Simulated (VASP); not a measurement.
# YbP (P6_3mc) in VASP: further runs

YbP is run at these levels: PBE+U; tasks: single point.

All numbers are computed with VASP 6.6.1; they aren't measurements. Logs are shortened: lines on timing, memory, paths and dates and some standing lists are left out, and cuts for length are marked.

## 1. The cell of the first run

The structure is hexagonal, space group P6_3mc (No. 186). Conventional cell: a = 4.337 Å, b = 4.337 Å, c = 7.103 Å, α = 90.00°, β = 90.00°, γ = 120.00°. Yb (site symmetry 3m) has 4 P at 2.66 Å within 3.5 Å. Within 3.5 Å of P (site symmetry 3m) lie 4 Yb at 2.66 Å.

## 2. Single point, PBE+U, collinear spin, ferromagnetic start

File INCAR:

```
ALGO     = Normal         # electronic algorithm
EDIFF    = 1E-6           # SCF threshold, eV
ENCUT    = 520            # plane-wave cutoff, eV
GGA      = PE             # functional
ISIF     = 2              # what is computed and relaxed
ISMEAR   = 0              # smearing method
ISPIN    = 2              # spin polarisation
LASPH    = True           # aspherical terms in the spheres
LCHARG   = True           # write CHGCAR
LDAU     = True           # DFT+U
LDAUJ    = 0 0          
LDAUL    = 3 -1           # shell
LDAUPRINT= 1            
LDAUTYPE = 2            
LDAUU    = 6 0            # U, eV
LELF     = True           # ELF
LMAXMIX  = 6              # l up to which the mixer works
LORBIT   = 11             # projections on sites
LREAL    = False          # projectors in reciprocal space
LVHAR    = True         
LWAVE    = False          # write WAVECAR
MAGMOM   = 1 1 0 0        # initial moments
NBANDS   = 41             # bands
NELM     = 150            # most SCF steps
PREC     = Accurate       # precision mode
SIGMA    = 0.05           # smearing width, eV
```

File KPOINTS:

```
k-points
0
Gamma
  6 6 4
```

File POSCAR:

```
YbP
1.0
    4.3367872086      0.0000000000      0.0000000000
   -2.1683936043      3.7557678934      0.0000000000
    0.0000000000      0.0000000000      7.1026561532
Yb P
2 2
Direct
    0.6666666667      0.3333333333      0.0000000000
    0.3333333333      0.6666666667      0.5000000000
    0.6666666667      0.3333333333      0.6252000000
    0.3333333333      0.6666666667      0.1252000000
```

Potentials or basis: VASP PAW PBE potentials, release 64 (Yb, P).

On the command line:

```bash
$ cat potpaw_PBE.64/Yb/POTCAR potpaw_PBE.64/P/POTCAR > POTCAR
$ mpirun -np 1 vasp_std > vasp.out
```

OUTCAR:

```text
EDIFF = 1E-6
   ENCUT = 520
   GGA = PE
   ISIF = 2
   ISMEAR = 0
   ISPIN = 2
   LASPH = True
   LORBIT = 11
   LREAL = False
   NELM = 150
   PREC = Accurate

 ion  position               nearest neighbor table
   1  0.667  0.333  0.000-   4 2.66   4 2.66   4 2.66   3 2.66
   2  0.333  0.667  0.500-   3 2.66   3 2.66   3 2.66   4 2.66
   3  0.667  0.333  0.625-   2 2.66   2 2.66   2 2.66   1 2.66
   4  0.333  0.667  0.125-   1 2.66   1 2.66   1 2.66   2 2.66

  LATTYP: Found a hexagonal cell.
 ALAT       =     4.3367872086
 C/A-ratio  =     1.6377691161

  Lattice vectors:

 A1 = (   4.3367872086,   0.0000000000,   0.0000000000)
 A2 = (  -2.1683936043,   3.7557678934,   0.0000000000)
 A3 = (   0.0000000000,   0.0000000000,   7.1026561532)

Analysis of symmetry for initial positions (statically):
=====================================================================
 Subroutine PRICEL returns:
 Original cell was already a primitive cell.

 Routine SETGRP: Setting up the symmetry group for a
 hexagonal supercell.

 Subroutine GETGRP returns: Found 12 space group operations
 (whereof  6 operations were pure point group operations)
 out of a pool of 24 trial point group operations.

The static configuration has the point symmetry C_3v.
 The point group associated with its full space group is C_6v.

Analysis of symmetry for dynamics (positions and initial velocities):
=====================================================================
 Subroutine PRICEL returns:
 Original cell was already a primitive cell.

 Routine SETGRP: Setting up the symmetry group for a
 hexagonal supercell.

 Subroutine GETGRP returns: Found 12 space group operations
 (whereof  6 operations were pure point group operations)
 out of a pool of 24 trial point group operations.

The dynamic configuration has the point symmetry C_3v.
 The point group associated with its full space group is C_6v.

Analysis of structural, dynamic, and magnetic symmetry:
=====================================================================
 Subroutine PRICEL returns:
 Original cell was already a primitive cell.

 Routine SETGRP: Setting up the symmetry group for a
 hexagonal supercell.

 Subroutine GETGRP returns: Found 12 space group operations
 (whereof  6 operations were pure point group operations)
 out of a pool of 24 trial point group operations.

The overall configuration has the point symmetry C_3v.
 The point group associated with its full space group is C_6v.

 Subroutine INISYM returns: Found 12 space group operations
 (whereof  6 operations are pure point group operations),
 and found     1 'primitive' translations

----------------------------------------------------------------------------------------

                                     Primitive cell

  volume of cell :     115.6878

  direct lattice vectors                    reciprocal lattice vectors
     4.336787209  0.000000000  0.000000000     0.230585443  0.133128568  0.000000000
    -2.168393604  3.755767893  0.000000000     0.000000000  0.266257135  0.000000000
     0.000000000  0.000000000  7.102656153     0.000000000  0.000000000  0.140792399

[... 185 lines left out ...]
 -0.0000  0.9987 -0.0000 -0.0000  0.0001 -0.0000 -0.0000
 -0.0000 -0.0000  0.9977 -0.0000  0.0000  0.0001 -0.0000
  0.0007 -0.0000 -0.0000  0.9984  0.0000 -0.0000  0.0000
  0.0000  0.0001  0.0000  0.0000  0.9977 -0.0000 -0.0000
 -0.0000 -0.0000  0.0001 -0.0000 -0.0000  0.9987  0.0000
  0.0000 -0.0000 -0.0000  0.0000 -0.0000  0.0000  1.0005

 occupancies and eigenvectors

  o =  0.3240  v = -0.0000  0.0000 -0.0000 -0.0000 -0.0000  0.0000 -1.0000  0.0000  0.0000  0.0000  0.0000  0.0000  0.0000  0.0000      0.0000  0.0000  0.0000  0.0000  0.0000  0.0000  0.0000  0.0000  0.0000  0.0000  0.0000  0.0000  0.0000  0.0000
  o =  0.9962  v = -0.0000 -0.0000 -0.9941  0.0000  0.0000  0.1085 -0.0000  0.0000  0.0000  0.0000  0.0000  0.0000  0.0000  0.0000      0.0000  0.0000  0.0000  0.0000  0.0000  0.0000  0.0000  0.0000  0.0000  0.0000  0.0000  0.0000  0.0000  0.0000
  o =  0.9962  v = -0.0000  0.1085 -0.0000 -0.0000 -0.9941  0.0000  0.0000  0.0000  0.0000  0.0000  0.0000  0.0000  0.0000  0.0000      0.0000  0.0000  0.0000  0.0000  0.0000  0.0000  0.0000  0.0000  0.0000  0.0000  0.0000  0.0000  0.0000  0.0000
  o =  0.9973  v =  0.2225  0.0000 -0.0000 -0.9749  0.0000 -0.0000  0.0000  0.0000  0.0000  0.0000  0.0000  0.0000  0.0000  0.0000      0.0000  0.0000  0.0000  0.0000  0.0000  0.0000  0.0000  0.0000  0.0000  0.0000  0.0000  0.0000  0.0000  0.0000
  o =  0.9974  v =  0.0000  0.0017  0.1085 -0.0000  0.0002  0.9941 -0.0000  0.0000  0.0000  0.0000  0.0000  0.0000  0.0000  0.0000      0.0000  0.0000  0.0000  0.0000  0.0000  0.0000  0.0000  0.0000  0.0000  0.0000  0.0000  0.0000  0.0000  0.0000
  o =  0.9974  v =  0.0000 -0.9941  0.0002 -0.0000 -0.1085  0.0017  0.0000  0.0000  0.0000  0.0000  0.0000  0.0000  0.0000  0.0000      0.0000  0.0000  0.0000  0.0000  0.0000  0.0000  0.0000  0.0000  0.0000  0.0000  0.0000  0.0000  0.0000  0.0000
  o =  0.9977  v =  0.0000  0.0000  0.0000  0.0000  0.0000  0.0000  0.0000  0.0000  0.0000  0.9983 -0.0000 -0.0000 -0.0584 -0.0000      0.0000  0.0000  0.0000  0.0000  0.0000  0.0000  0.0000  0.0000  0.0000  0.0000  0.0000  0.0000  0.0000  0.0000
  o =  0.9977  v =  0.0000  0.0000  0.0000  0.0000  0.0000  0.0000  0.0000  0.0000  0.0584 -0.0000 -0.0000 -0.9983  0.0000 -0.0000      0.0000  0.0000  0.0000  0.0000  0.0000  0.0000  0.0000  0.0000  0.0000  0.0000  0.0000  0.0000  0.0000  0.0000
  o =  0.9981  v =  0.0000  0.0000  0.0000  0.0000  0.0000  0.0000  0.0000  0.3052  0.0000 -0.0000 -0.9523  0.0000 -0.0000  0.0000      0.0000  0.0000  0.0000  0.0000  0.0000  0.0000  0.0000  0.0000  0.0000  0.0000  0.0000  0.0000  0.0000  0.0000
  o =  0.9987  v =  0.0000  0.0000  0.0000  0.0000  0.0000  0.0000  0.0000  0.0000  0.0001  0.0584 -0.0000  0.0000  0.9983  0.0000      0.0000  0.0000  0.0000  0.0000  0.0000  0.0000  0.0000  0.0000  0.0000  0.0000  0.0000  0.0000  0.0000  0.0000
  o =  0.9987  v =  0.0000  0.0000  0.0000  0.0000  0.0000  0.0000  0.0000 -0.0000  0.9983 -0.0000  0.0000  0.0584 -0.0001  0.0000      0.0000  0.0000  0.0000  0.0000  0.0000  0.0000  0.0000  0.0000  0.0000  0.0000  0.0000  0.0000  0.0000  0.0000
  o =  0.9998  v = -0.9749 -0.0000  0.0000 -0.2225 -0.0000  0.0000  0.0000  0.0000  0.0000  0.0000  0.0000  0.0000  0.0000  0.0000      0.0000  0.0000  0.0000  0.0000  0.0000  0.0000  0.0000  0.0000  0.0000  0.0000  0.0000  0.0000  0.0000  0.0000
  o =  1.0005  v =  0.0000  0.0000  0.0000  0.0000  0.0000  0.0000  0.0000 -0.0000 -0.0000  0.0000  0.0000 -0.0000  0.0000  1.0000      0.0000  0.0000  0.0000  0.0000  0.0000  0.0000  0.0000  0.0000  0.0000  0.0000  0.0000  0.0000  0.0000  0.0000
  o =  1.0006  v =  0.0000  0.0000  0.0000  0.0000  0.0000  0.0000  0.0000 -0.9523 -0.0000  0.0000 -0.3052 -0.0000  0.0000 -0.0000      0.0000  0.0000  0.0000  0.0000  0.0000  0.0000  0.0000  0.0000  0.0000  0.0000  0.0000  0.0000  0.0000  0.0000

 number of electron      58.0000010 magnetization      -1.9728551

 Free energy of the ion-electron system (eV)
  ---------------------------------------------------
  ext. energy  EPLUGINS =         0.00000000
  ---------------------------------------------------
  free energy    TOTEN  =       -17.97543955 eV

  energy without entropy =      -17.97420175  energy(sigma->0) =      -17.97482065

 E-fermi :   1.0357     XC(G=0):  -9.0805

 val. band max:        1.0281694293   @ k =   0.3333   0.3333   0.5000
 cond. band min:       1.0755759026   @ k =   0.0000   0.0000   0.0000
 fundamental gap:      0.0474064733
 Fermi energy:         1.0357424056

 spin component 1

 k-point     1 :       0.0000    0.0000    0.0000
  band No.  band energies     occupation
      1     -50.2612      1.00000
      2     -50.2596      1.00000
      3     -22.5774      1.00000
      4     -22.5774      1.00000
      5     -22.5659      1.00000
      6     -22.5659      1.00000
[... 913 lines left out ...]
     40       8.1680      0.00000
     41       9.9946      0.00000
 Fermi energy:         1.0357424056

 spin component 2

 k-point     1 :       0.0000    0.0000    0.0000
  band No.  band energies     occupation
      1     -50.5777      1.00000
      2     -50.5762      1.00000
      3     -22.8844      1.00000
      4     -22.8844      1.00000
      5     -22.8731      1.00000
      6     -22.8731      1.00000
[... 913 lines left out ...]
     40       8.0222      0.00000
     41       9.8099      0.00000

------------------------ aborting loop because EDIFF is reached ----------------------------------------

  FORCE on cell =-STRESS in cart. coord.  units (eV):
  Direction    XX          YY          ZZ          XY          YZ          ZX
  --------------------------------------------------------------------------------------
  -------------------------------------------------------------------------------------
  Total        2.5216523      2.5216523      2.0921439      0.0000000      0.0000000     -0.0000000
  in kB       34.9227266     34.9227266     28.9744020      0.0000000      0.0000000     -0.0000000
  external PRESSURE =      32.9399518 kB  Pullay stress =       0.0000000 kB

 VOLUME and BASIS-vectors are now :
 -----------------------------------------------------------------------------
  energy-cutoff  :      520.00
  volume of cell :      115.69
      direct lattice vectors                 reciprocal lattice vectors
     4.336787209  0.000000000  0.000000000     0.230585443  0.133128568  0.000000000
    -2.168393604  3.755767893  0.000000000     0.000000000  0.266257135  0.000000000
     0.000000000  0.000000000  7.102656153     0.000000000  0.000000000  0.140792399

 POSITION                                       TOTAL-FORCE (eV/Angst)
 -----------------------------------------------------------------------------------
      2.16839      1.25192      0.00000        -0.000000      0.000000      0.271630
     -0.00000      2.50385      3.55133         0.000000     -0.000000      0.271630
      2.16839      1.25192      4.44058         0.000000      0.000000     -0.271630
     -0.00000      2.50385      0.88925        -0.000000      0.000000     -0.271630
 -----------------------------------------------------------------------------------
    total drift:                                0.000000      0.000000      0.001214

  FREE ENERGIE OF THE ION-ELECTRON SYSTEM (eV)
  ---------------------------------------------------
  free  energy   TOTEN  =       -17.9754395485 eV

  energy  without entropy=      -17.9742017480  energy(sigma->0) =      -17.97482065

 total charge

# of ion       s       p       d       f       tot
--------------------------------------------------
    1        2.180   6.047   0.543  13.287  22.058
    2        2.180   6.047   0.543  13.287  22.058
    3        1.039   1.568   0.000   0.000   2.607
    4        1.039   1.568   0.000   0.000   2.607
--------------------------------------------------
tot          6.439  15.231   1.086  26.573  49.330

 magnetization (x)

# of ion       s       p       d       f       tot
--------------------------------------------------
    1       -0.003  -0.009  -0.030  -0.687  -0.729
    2       -0.003  -0.009  -0.030  -0.687  -0.729
    3       -0.003  -0.113   0.000   0.000  -0.116
    4       -0.003  -0.113   0.000   0.000  -0.116
--------------------------------------------------
tot         -0.011  -0.244  -0.061  -1.374  -1.690
```

It took 13 min on 1 thread of Intel Xeon Platinum 8375C at 2.90GHz (Ice Lake), shared host; peak memory 0.38 GiB.

Results:

* Free energy: -17.9754 eV
* Pressure: 3.3 GPa
* Largest force: 0.272 eV/Å
* Band gap on the k mesh: 0.05 eV (least direct gap 0.23 eV)
* Net moment: -1.97 μB per cell
* Site moments: Yb -0.73; P -0.12 μB
* Valence electrons inside the program's atomic spheres: Yb 22.06; P 2.61

Forces on the atoms (eV/Å):
```
Yb   0.000  0.000  0.272
Yb   0.000  0.000  0.272
P    0.000  0.000 -0.272
P    0.000  0.000 -0.272
```

Eigenvalues of the final occupation matrices:
| site | spin | trace | eigenvalues |
| --- | --- | --- | --- |
| site 1 f | 1 | 6.31 | 0.32 1.00 1.00 1.00 1.00 1.00 1.00 |
| site 1 f | 2 | 6.99 | 1.00 1.00 1.00 1.00 1.00 1.00 1.00 |
| site 2 f | 1 | 6.31 | 0.32 1.00 1.00 1.00 1.00 1.00 1.00 |
| site 2 f | 2 | 6.99 | 1.00 1.00 1.00 1.00 1.00 1.00 1.00 |

Caveat: the cell stands under pressure; spin-orbit coupling is left out, which moves the levels of the heavy elements. The state reached can hang on the start; a lower one may exist.

## 3. Single point, PBE+U, collinear spin, ferromagnetic start

File INCAR:

```
SYSTEM = YbP
  PREC = Accurate
  ENCUT = 520
  EDIFF = 1E-7
  ISMEAR = 0
  SIGMA = 0.05
  LREAL = .False.
  LASPH = .True.
  NELM = 150
  ALGO = Normal
  ISIF = 2
  LWAVE = .False.
  LCHARG = .False.
  ISPIN = 2
  MAGMOM = 1 1 0 0
  LORBIT = 11
  LMAXMIX = 6
  LDAU = .True.
  LDAUTYPE = 2
  LDAUL = 3 -1
  LDAUU = 6 0
  LDAUJ = 0 0
  LDAUPRINT = 1
  GGA = PE
  NBANDS = 41
```

File KPOINTS:

```
Automatic mesh
0
Gamma
  4 4 2
  0 0 0
```

POSCAR is that of step 2.

Potentials or basis: VASP PAW PBE potentials, release 64 (Yb, P).

On the command line:

```bash
$ cat potpaw_PBE.64/Yb/POTCAR potpaw_PBE.64/P/POTCAR > POTCAR
$ mpirun -np 1 vasp_std > vasp.out
```

Wall time 12 min (1 thread of Intel Xeon Platinum 8375C at 2.90GHz (Ice Lake), shared host); peak memory 0.31 GiB.

It converged, with:

```
Free energy                                           : -17.9785 eV
Pressure                                              : 2.7 GPa
Largest force                                         : 0.255 eV/Å
Band gap on the k mesh                                : 0.13 eV (least direct gap 0.23 eV)
Net moment                                            : 1.99 μB per cell
Site moments                                          : Yb +0.73; P +0.12 μB
Valence electrons inside the program's atomic spheres : Yb 22.06; P 2.61
```

Forces in eV/Å, atoms in the order of the input:
```
Yb   0.000  0.000  0.255
Yb   0.000  0.000  0.255
P    0.000  0.000 -0.255
P    0.000  0.000 -0.255
```

Stress tensor (GPa, compression positive):
```
2.86 0.00 0.00
0.00 2.86 0.00
0.00 0.00 2.40
```

Levels at points of the mesh, in eV from the valence-band top:
Spin up:
| k point | band 26 | band 27 | band 28 | band 29 | band 30 | band 31 | band 32 | band 33 | band 34 | band 35 |
| --- | --- | --- | --- | --- | --- | --- | --- | --- | --- | --- |
| (0.00, 0.00, 0.00) | -0.63 | -0.63 | -0.50 | -0.39 | -0.39 | 3.34 | 3.64 | 3.64 | 4.14 | 5.20 |
| (0.50, 0.00, 0.00) | -1.69 | -0.67 | -0.35 | -0.27 | 0.00 | 2.49 | 2.97 | 4.01 | 4.53 | 4.69 |
| (0.00, 0.00, 0.50) | -1.46 | -0.54 | -0.54 | -0.54 | -0.54 | 4.49 | 4.49 | 4.49 | 4.49 | 4.83 |
| (0.50, 0.00, 0.50) | -2.11 | -0.28 | -0.28 | -0.18 | -0.18 | 3.20 | 3.20 | 4.25 | 4.25 | 5.10 |
Spin down:
| k point | band 24 | band 25 | band 26 | band 27 | band 28 | band 29 | band 30 | band 31 | band 32 | band 33 |
| --- | --- | --- | --- | --- | --- | --- | --- | --- | --- | --- |
| (0.00, 0.00, 0.00) | -0.40 | -0.40 | -0.36 | -0.16 | -0.16 | 0.13 | 0.13 | 3.40 | 3.74 | 3.74 |
| (0.50, 0.00, 0.00) | -1.50 | -0.54 | -0.25 | -0.12 | -0.12 | 0.23 | 0.48 | 2.55 | 3.07 | 4.13 |
| (0.00, 0.00, 0.50) | -1.35 | -0.31 | -0.31 | -0.31 | -0.31 | 0.13 | 0.13 | 4.60 | 4.60 | 4.60 |
| (0.50, 0.00, 0.50) | -1.95 | -0.18 | -0.18 | -0.14 | -0.14 | 0.34 | 0.34 | 3.28 | 3.28 | 4.36 |

Eigenvalues of the final occupation matrices:
```
    site  spin  trace                         eigenvalues
site 1 f     1   6.99  1.00 1.00 1.00 1.00 1.00 1.00 1.00
site 1 f     2   6.30  0.32 1.00 1.00 1.00 1.00 1.00 1.00
site 2 f     1   6.99  1.00 1.00 1.00 1.00 1.00 1.00 1.00
site 2 f     2   6.30  0.32 1.00 1.00 1.00 1.00 1.00 1.00
```

Caveat: the k points lie up to 0.44 Å⁻¹ apart; spin-orbit coupling is left out, which moves the levels of the heavy elements. The state reached can hang on the start; a lower one may exist.
